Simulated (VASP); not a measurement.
The system is Ga2PN.

```
Ga N P
1.0
     0.00000   -2.48966   -2.48966
    -2.48966    0.00000   -2.48966
     2.48966    2.48966   -4.97931
Ga N P
2 1 1
Direct
  0.50000 0.50000 0.50000
  0.00000 0.00000 0.00000
  0.87500 0.87500 0.37500
  0.37500 0.37500 0.87500
```

The cell comes from a database or a generator and needn't be the stable form of this composition.

- Program: VASP 6.6.1
- Task: relaxation of cell and atoms
- Functional: PBE
- Potentials or basis: VASP PAW PBE potentials, release 64 (Ga_d, N, P)
- Cutoff: 600 eV
- k mesh: 8 × 8 × 8
- Occupations: gaussian, width 0.02 eV
- Spin: no spin polarisation

At the start: pressure 9.4 GPa; volume 15.43 Å³/atom.

Problem. How do energy, volume and symmetry change on relaxing?

Solution. Over 13 steps the energy falls by 202.3 meV/atom and the volume is 16.16 Å³/atom (+4.7 %); space group R3m (No. 160, to 0.05 Å).

The path:
```csv
step,energy change (eV),largest force (eV/Å),pressure (GPa),volume (Å³)
1,0.0000,3.9005,9.45,61.73
2,-0.6636,0.4789,-6.73,70.22
3,-0.6984,1.0790,-4.66,68.47
4,-0.7933,0.3550,0.24,64.85
5,-0.7956,0.2179,-0.30,65.31
6,-0.7955,0.2204,-1.05,65.38
7,-0.8055,0.2177,0.42,64.48
8,-0.8055,0.2217,0.51,64.46
9,-0.8088,0.0910,-0.02,64.65
10,-0.8088,0.0738,-0.14,64.67
11,-0.8092,0.0184,0.07,64.57
12,-0.8092,0.0212,0.12,64.57
13,-0.8092,0.0078,-0.02,64.64
```

Final structure:
```
CELL_PARAMETERS angstrom
0.00000 -2.51756 -2.51756
-2.51756 0.00000 -2.51756
2.56057 2.56057 -5.07812
ATOMIC_POSITIONS crystal
Ga 0.51048 0.51048 0.46856
Ga 0.98750 0.98750 0.03750
N 0.87582 0.87582 0.37254
P 0.37620 0.37620 0.87140
```

Cost: the PBE cell relaxation behind this (4 atoms in its input) took 12 min of wall time on one MPI rank of Intel Xeon Platinum 8488C (Sapphire Rapids). The command was `mpirun -np 1 vasp_std > vasp.out`. The host was shared with other jobs, which can slow a run.
